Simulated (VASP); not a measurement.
Consider the following.

```
SnSe
1.0
    0.00000     3.19119     3.19119
    3.19119     0.00000     3.19119
    3.19119     3.19119     0.00000
Sn Se
1 1
Direct
  0.00000   0.00000   0.00000
  0.25000   0.25000   0.25000
```

Computed with PBEsol GGA, VASP's PBE PAW potentials (set 64) (plane waves; VASP 6.6.1). Settings: 500 eV cut-off, 10×10×10 Γ-centred mesh, first-order Methfessel-Paxton smearing of 0.10 eV, potentials Sn_d Se.

Energy and stress use the plane-wave basis of the starting cell, which is already compressed: its computed pressure is 5.0 GPa.

Task: The ions, cell shape and volume at an external pressure of 10.0 GPa are relaxed. Predict the relaxed structure.

Result: 
```
SnSe
1.0
    0.00000     3.09949     3.09949
    3.09949     0.00000     3.09949
    3.09949     3.09949     0.00000
Sn Se
1 1
Direct
  0.00000   0.00000   0.00000
  0.25000   0.25000   0.25000
```
Space group F-43m (216), at a tolerance of 0.03 Å.

Task: How do energy and volume change from the first to the last step?

Result: The energy (σ→0) changes by +123.4 meV/atom and the volume by -8.4 %, in 3 ionic steps.

The structure was generated: SnSe was put into the zinc blende type (F-43m), which need not be its known phase. This run relaxes it under an external pressure of 10 GPa. Symmetry was kept, so distortions that lower it aren't found.
